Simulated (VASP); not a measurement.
Calculation: PBE GGA, VASP's PBE PAW potentials (set 64) (plane waves; VASP).

The input files of a VASP run:

**INCAR**
```
# general
SYSTEM  = Pt
PREC    = Accurate
ENCUT   = 400   # plane-wave cut-off (eV)
LREAL   = .FALSE.   # projection in real space or not
LASPH   = .TRUE.   # aspherical one-centre terms

# electronic loop
EDIFF   = 1E-6   # SCF stop (eV)
NELM    = 100   # most electronic steps
ALGO    = Normal   # blocked Davidson
LMAXMIX = 6

# smearing
ISMEAR  = 1   # Methfessel-Paxton
SIGMA   = 0.1   # width (eV)

# functional
GGA     = PE   # PBE

# ions
ISIF    = 2

# output
LWAVE   = .FALSE.
LCHARG  = .FALSE.
```

**POSCAR**
```
Pt
1
    0.0000000000     2.0160910000     2.0035670000
    1.9565410000     0.0000000000     2.0035670000
    1.9565410000     2.0160910000     0.0000000000
Pt
1
Direct
  0.0000000000   0.0000000000   0.0000000000
```

KPOINTS:
```
Automatic mesh
0
Gamma
14 14 14
0 0 0
```

POTCAR, in this order: Pt (PBE.64 set). Program: vasp_std.

The run wrote:

### OSZICAR
```
       N       E                     dE             d eps       ncg     rms          rms(c)
DAV:   1     0.246331572356E+02    0.24633E+02   -0.47070E+03  9010   0.813E+02
DAV:   2    -0.621342443620E+01   -0.30847E+02   -0.29247E+02  8037   0.155E+02
DAV:   3    -0.648077821122E+01   -0.26735E+00   -0.26500E+00  9029   0.144E+01
DAV:   4    -0.648165015412E+01   -0.87194E-03   -0.87184E-03  8662   0.871E-01
DAV:   5    -0.648165626680E+01   -0.61127E-05   -0.61115E-05  8707   0.673E-02    0.112E+01
DAV:   6    -0.613833666689E+01    0.34332E+00   -0.95883E-01  7890   0.877E+00    0.593E+00
DAV:   7    -0.610371487653E+01    0.34622E-01   -0.14195E-01  8341   0.328E+00    0.244E+00
DAV:   8    -0.610061071289E+01    0.31042E-02   -0.41302E-03  8230   0.613E-01    0.467E-01
DAV:   9    -0.610047725570E+01    0.13346E-03   -0.67069E-05  8120   0.845E-02    0.185E-02
DAV:  10    -0.610048175836E+01   -0.45027E-05   -0.22187E-06  8819   0.142E-02    0.353E-03
DAV:  11    -0.610048178996E+01   -0.31600E-07   -0.43892E-08  4132   0.206E-03
   1 F= -.61004818E+01 E0= -.61004820E+01  d E =0.546581E-06
```

File OUTCAR:
```
------------------------ aborting loop because EDIFF is reached ----------------------------------------
  FORCE on cell =-STRESS in cart. coord.  units (eV):
  Direction    XX          YY          ZZ          XY          YZ          ZX
  --------------------------------------------------------------------------------------
  Total       -0.1499203     -0.4244522     -0.3512904      0.0000000      0.0000000     -0.0000000
  in kB      -15.1963088    -43.0235673    -35.6077041      0.0000000      0.0000000     -0.0000000
  external PRESSURE =     -31.2758601 kB  Pullay stress =       0.0000000 kB
  volume of cell :       15.81
      direct lattice vectors                 reciprocal lattice vectors
     0.000000000  2.016091000  2.003567000    -0.255553040  0.248004678  0.249554919
     1.956541000  0.000000000  2.003567000     0.255553040 -0.248004678  0.249554919
     1.956541000  2.016091000  0.000000000     0.255553040  0.248004678 -0.249554919
 POSITION                                       TOTAL-FORCE (eV/Angst)
 -----------------------------------------------------------------------------------
      0.00000      0.00000      0.00000         0.000000      0.000000      0.000000
 -----------------------------------------------------------------------------------
    total drift:                                0.000000     -0.000000      0.000000
  FREE ENERGIE OF THE ION-ELECTRON SYSTEM (eV)
  ---------------------------------------------------
  free  energy   TOTEN  =        -6.1004817900 eV

  energy  without entropy=       -6.1004823365  energy(sigma->0) =       -6.10048197
```
(Selected blocks of OUTCAR.)

### OUTCAR
```
 val. band max:       10.3541956567   @ k =  -0.2857   0.2143   0.3571

 cond. band min:      10.3580748509   @ k =  -0.3571   0.0714   0.0714


 Fermi energy:        10.3551381769

 k-point     1 :       0.0000    0.0000    0.0000
  band No.  band energies     occupation
      1       0.6862      2.00000
      2       6.7454      2.00000
      3       6.8151      2.00000
      4       7.0664      2.00000
      5       8.6902      2.00000
      6       9.0348      2.00000
      7      25.1552      0.00000
      8      29.5613      0.00000
      9      29.7055      0.00000

 k-point     2 :       0.0714    0.0000    0.0000
  band No.  band energies     occupation
      1       0.8819      2.00000
      2       6.7320      2.00000
      3       6.8634      2.00000
      4       7.0985      2.00000
      5       8.6582      2.00000
      6       8.9874      2.00000
      7      25.4456      0.00000
      8      28.7921      0.00000
      9      29.9207      0.00000

 k-point     3 :       0.1429    0.0000    0.0000
  band No.  band energies     occupation
      1       1.4398      2.00000
      2       6.5863      2.00000
      3       7.0231      2.00000
      4       7.2428      2.00000
      5       8.6293      2.00000
      6       8.9029      2.00000
      7      26.1458      0.00000
      8      26.8909      0.00000
      9      30.7400      0.00000

 k-point     4 :       0.2143    0.0000    0.0000
  band No.  band energies     occupation
      1       2.2452      2.00000
      2       6.4831      2.00000
      3       7.1125      2.00000
      4       7.3651      2.00000
      5       8.7911      2.00000
      6       8.9554      2.00000
      7      24.6294      0.00000
      8      26.7523      0.00000
      9      31.8897      0.00000

 k-point     5 :       0.2857    0.0000    0.0000
  band No.  band energies     occupation
      1       3.0204      2.00000
      2       6.7710      2.00000
      3       7.0224      2.00000
...
```

Unless said otherwise, spin-orbit coupling is left out, though it shifts the bands of the heavy elements here.

The compound is Pt in the fcc structure. The cell was not relaxed at this level, and the lattice is strained from cubic to face-centred orthorhombic.
